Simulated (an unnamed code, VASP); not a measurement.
# HfO2 in two plane-wave programs, part 2 of 2

Wanted: the spread between two codes on one cell, functional and k mesh. Of the first pair: The structure shown is the start of the unnamed-code relaxation below; VASP solves that cell, so the two are compared at the walk's first step.

VASP 6.6.1 and the unnamed code.

So far. Step 3 (VASP: single point, PBE, start cell, pair 1): The run ends at a pressure of -5.75 GPa, with forces up to 1.7 eV/Å.

## (6) VASP: single point, PBE, relaxed cell, pair 2

Level of this step: PBE; plane waves and PAW (Hf_pv, O) (VASP).

The same cell, functional, mesh and smearing now go to VASP, with its own data sets.

The input, INCAR:

```
SYSTEM = HfO2
PREC = Accurate
ENCUT = 600
EDIFF = 1E-06
NELM = 120
ISMEAR = -1
SIGMA = 0.05
LREAL = Auto
ALGO = Normal
GGA = PE
NBANDS = 160
LASPH = .TRUE.
LORBIT = 11
LWAVE = .FALSE.
LCHARG = .FALSE.
ISIF = 2
GGA_COMPAT = .FALSE.
EFERMI = MIDGAP
KPAR = 4
```

The input, POSCAR:

```
HfO2
1.0
    7.8170887722     -0.1099697707     -0.0016620287
   -0.1099697707      7.7065431887      0.0104690746
   -0.0016620287      0.0104690746      7.5992696766
Hf O
12 24
Direct
    0.5483035665      0.1020228759      0.1463921153
    0.5933959957      0.8560750322      0.6263114883
    0.1784008751      0.9688410619      0.9088326351
    0.1588862082      0.3632604303      0.1463347489
    0.8834127895      0.2495499344      0.8050873682
    0.6355247619      0.4212527408      0.4163098728
    0.4808695748      0.4358996589      0.8820790985
    0.8412601416      0.6842931795      0.0150974810
    0.3180157054      0.7423382123      0.2849481549
    0.2983366333      0.1366737800      0.5223577434
    0.9958621271      0.6696901810      0.5490361910
    0.9284082171      0.0036454421      0.2848235773
    0.4890234978      0.6423807477      0.4635096161
    0.0039458463      0.1365216858      0.0342862692
    0.3386963392      0.5590914036      0.0715224264
    0.7382625948      0.0528949186      0.7157585747
    0.7331585073      0.9171332710      0.1073930280
    0.9877873354      0.4632581259      0.9678783310
    0.8399782714      0.4423800644      0.6055572068
    0.7435966783      0.1885543960      0.3238302990
    0.6637111612      0.2895934921      0.9687852838
    0.0518633679      0.8149427224      0.1240507997
    0.4248665623      0.2906548108      0.3070997659
    0.8131176594      0.8163536433      0.4626990166
    0.1049181487      0.1954336755      0.3506381303
    0.0275648348      0.7715074399      0.7879343135
    0.1464800900      0.8784248952      0.4445641176
    0.7385717284      0.5529555279      0.2158992747
    0.4729109149      0.9691019802      0.3970048110
    0.6367636546      0.6632634153      0.8258251135
    0.3303079833      0.2271712862      0.9865181670
    0.3718473672      0.9101782994      0.0806040589
    0.1382693528      0.5464829353      0.3597668530
    0.3709324025      0.9507602348      0.7206665653
    0.1057222950      0.1547011631      0.7105263881
    0.4493438107      0.3339173363      0.6431751150
```

The input, KPOINTS:

```
Automatic mesh
0
Gamma
2 2 2
0 0 0
```

The projector-augmented-wave data sets are Hf_pv and O (PBE family, release 64).

The run is started by

```sh
> mpirun -np 4 vasp_std
```

Output:

```text
[... set-up lines as in an earlier step ...]
 entering main loop
       N       E                     dE             d eps       ncg     rms          rms(c)
DAV:   1     0.199209149401E+04    0.19921E+04   -0.16042E+05  2560   0.182E+03
DAV:   2    -0.272471254345E+03   -0.22646E+04   -0.21947E+04  3128   0.460E+02
DAV:   3    -0.425881529678E+03   -0.15341E+03   -0.15246E+03  2936   0.106E+02
DAV:   4    -0.429201091545E+03   -0.33196E+01   -0.33069E+01  3104   0.162E+01
[...]
DAV:  16    -0.361667490601E+03   -0.87899E-05   -0.14405E-05  2600   0.924E-03    0.914E-03
DAV:  17    -0.361667491792E+03   -0.11907E-05   -0.85244E-07  2064   0.341E-03    0.542E-03
DAV:  18    -0.361667492134E+03   -0.34232E-06   -0.95004E-07  1920   0.256E-03
   1 F= -.36166749E+03 E0= -.36166749E+03  d E =-.465429E-17
```

From OUTCAR (step 6):

```text
  Total       -8.0167409     -8.4025320     -8.3461956     -0.4938855     -0.0225282      0.1735756
  in kB      -28.0620848    -29.4125217    -29.2153197     -1.7288143     -0.0788585      0.6075901
  external PRESSURE =     -28.8966421 kB  Pullay stress =       0.0000000 kB

 POSITION                                       TOTAL-FORCE (eV/Angst)
 -----------------------------------------------------------------------------------
      4.27467      0.72748      1.11263         0.019924     -0.017369      0.088242
      4.54345      6.53868      4.76749        -0.022779      0.058291     -0.080499
      1.28652      7.45631      6.91631         0.024915      0.050890     -0.003956
      1.20184      2.78354      1.11558         0.045458     -0.024623      0.001283
      6.87694      1.83445      6.11922         0.020306     -0.057066      0.079919
      4.92094      3.18087      3.16700        -0.053412     -0.023262     -0.077271
      3.70960      3.31563      6.70692        -0.009345     -0.091828      0.066001
      6.50093      5.18118      0.12050         0.049090      0.021110      0.073610
      2.40385      5.68887      2.17264        -0.045390      0.024076      0.001479
      2.31623      1.02594      3.97047        -0.024977     -0.054769      0.005292
      7.71018      5.05723      4.17763         0.013280      0.093457     -0.064623
      7.25658     -0.07102      2.16295        -0.016177      0.016435     -0.087353
      3.75133      4.90161      3.52825         0.025247      0.028529     -0.039391
      0.01577      1.05204      0.26197         0.052231     -0.009130     -0.032454
[...]
-----------------------------------------------------------------------------------
    total drift:                                0.003025      0.009154     -0.000536

  FREE ENERGIE OF THE ION-ELECTRON SYSTEM (eV)
  ---------------------------------------------------
  free  energy   TOTEN  =      -361.6674921339 eV

  energy  without entropy=     -361.6674921339  energy(sigma->0) =     -361.66749213

[... 1 part as in an earlier step ...]

[... 2 further parts left out ...]
[key lines of the parts left out:]
E-fermi :   4.3906
```

The run ends at a pressure of -2.89 GPa, with forces up to 0.11 eV/Å.

## (7) Differences

What differs besides the data sets and the points named for the pairs above, as far as they apply: the data sets hold 456 valence electrons in the unnamed code (on its PAW soft_1 files) and 264 in VASP; the cutoff is 420 eV in the unnamed code and 600 eV in VASP (PREC = Accurate, projectors in real space); the unnamed code's pressure holds a Pulay correction, VASP's none. Total energies have different zeros and are not compared.

Compared:

```
              quantity  unnamed  VASP  difference
        pressure (GPa)   -0.02  -2.89       +2.87
gap on the k mesh (eV)   4.035  3.999      +0.036
```

Forces on 7 of the 36 atoms, those with the largest forces and the largest differences (eV/Å; atoms numbered as in POSCAR):

| atom | unnamed code x, y, z | VASP x, y, z |
| --- | --- | --- |
| Hf2 | -0.006, 0.003, 0.000 | -0.023, 0.058, -0.080 |
| Hf5 | 0.003, -0.002, -0.001 | 0.020, -0.057, 0.080 |
| Hf6 | -0.003, -0.002, -0.007 | -0.053, -0.023, -0.077 |
| Hf7 | -0.003, -0.001, 0.002 | -0.009, -0.092, 0.066 |
| Hf11 | 0.006, 0.003, -0.001 | 0.013, 0.093, -0.065 |
| O22 | 0.000, 0.003, -0.001 | -0.079, 0.054, -0.024 |
| O23 | 0.000, -0.001, 0.004 | 0.080, -0.055, 0.027 |

The forces differ by 43 meV/Å r.m.s., where the r.m.s. force is 0.003 eV/Å in the unnamed code and 0.043 eV/Å in VASP: the atoms lie near their places of rest in the unnamed code, so a percentage would say little (all taken over all components). A gap on the mesh is an upper bound, since the band edges may lie between its points; neither run holds spin-orbit coupling, which can move the band edges of a compound of Hf.

## (8) What came out

- r.m.s. force difference (single point, PBE, start cell, pair 1): 9.4 % of the r.m.s. force
- r.m.s. force difference (single point, PBE, relaxed cell, pair 2): 43 meV/Å
- difference in pressure (single point, PBE, relaxed cell, pair 2): 2.9 GPa

The r.m.s. force difference is 43 meV/Å (single point, PBE, relaxed cell, pair 2), beyond the 12 meV/Å picked in this series as the mark of a large difference. The data sets hold unlike numbers of valence electrons (456 in the unnamed code and 264 in VASP), so part of the differences may come from the potentials. What causes the difference of the single point, PBE, start cell, pair 1 pair stays open here. By the marks of this series, far apart in the single point, PBE, relaxed cell, pair 2 pair: the r.m.s. force difference, 43 meV/Å and the difference in pressure, 2.9 GPa. What causes the difference of the single point, PBE, relaxed cell, pair 2 pair stays open here. Such differences can come from data sets, numerical settings and the points named under the comparisons, not from the functional's error against experiment.

[Lines on the potential files, build, host, timing and source positions are cut from VASP's logs without a mark.]

[Logs are printed without paths, hosts, clocks, repeated set-up lines and the standing remarks that a program may print on its own settings, such as how far it seeks lower states.]

[Hosts, paths, dates, database ids (printed as entryN), source tags and the programs' standing remarks are cut or masked in the printed files.]

[VASP runs that did not converge can be left out without a line of their own.]
